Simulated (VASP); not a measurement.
Calculation: r2SCAN meta-GGA, VASP's PBE PAW potentials (set 64) (plane waves; VASP).

VASP input:

### POSCAR
```
NiSb
1.0
  1.9421874701  -3.3639675474   0.0000000000
  1.9421874701   3.3639675474   0.0000000000
  0.0000000000   0.0000000000   5.0464629609
Ni Sb
2 2
Cart
  3.8843749402   0.0000000000   2.5232314804
  3.8843749402   0.0000000000   0.0000000000
  1.9421874701   1.1213247584   1.2616157402
  1.9421874701  -1.1213247584   3.7848472207
```

### INCAR
```
LASPH=.TRUE.   ! aspherical one-centre terms
LMIXTAU=.TRUE.
IBRION=2   ! conjugate gradients
LCHARG=.FALSE.
EDIFF=1E-7
ISMEAR=1
LREAL=.FALSE.
LMAXMIX=4   ! l cut-off of mixed one-centre charges
EDIFFG=-0.01   ! ionic stop
SYSTEM=NiSb
NELM=100
ISIF=3   ! ions, shape and volume
PREC=Accurate
NSW=40
METAGGA=R2SCAN
PSTRESS=50
SIGMA=0.1
ENCUT=480   ! plane-wave cut-off (eV)
LWAVE=.FALSE.
ALGO=Normal
```

**KPOINTS**
```
Automatic mesh
0
G
  8 8 6
0 0 0
```

POTCAR, in this order: Ni Sb (PBE.64 set). Program: vasp_std.

Unless said otherwise, spin-orbit coupling is left out, though it shifts the bands of the heavy elements here.

Problem. Estimate the energy per atom (σ→0) and band gap (on the k-mesh).

Solution. 
```yaml
energy per atom (σ→0): -19.079 eV/atom
band gap (on the k-mesh): none (metal, semimetal or under 0.01 eV)
```

### OSZICAR
```
...
DAV:  14    -0.763170376398E+02    0.90460E-04   -0.53856E-05  1771   0.838E-02    0.114E-02
DAV:  15    -0.763171186298E+02   -0.80990E-04   -0.19835E-05  1868   0.631E-02    0.614E-03
DAV:  16    -0.763170896791E+02    0.28951E-04   -0.18289E-06  1650   0.222E-02    0.242E-03
DAV:  17    -0.763171127030E+02   -0.23024E-04   -0.58925E-07  1589   0.133E-02    0.102E-03
DAV:  18    -0.763171043494E+02    0.83536E-05   -0.16693E-07   847   0.714E-03    0.956E-04
DAV:  19    -0.763171056677E+02   -0.13183E-05   -0.22660E-08   781   0.220E-03    0.168E-04
DAV:  20    -0.763171057233E+02   -0.55627E-07   -0.23818E-09   778   0.638E-04
   1 F= -.74259229E+02 E0= -.74259057E+02  d E =-.742592E+02
```

The compound is NiSb in the NiAs type structure. It was relaxed first under an external pressure of 5 GPa. F and E0 in the last line of OSZICAR include the pressure-volume term, which the energy per atom leaves out. The run is not spin-polarised, so no magnetic state was tried.
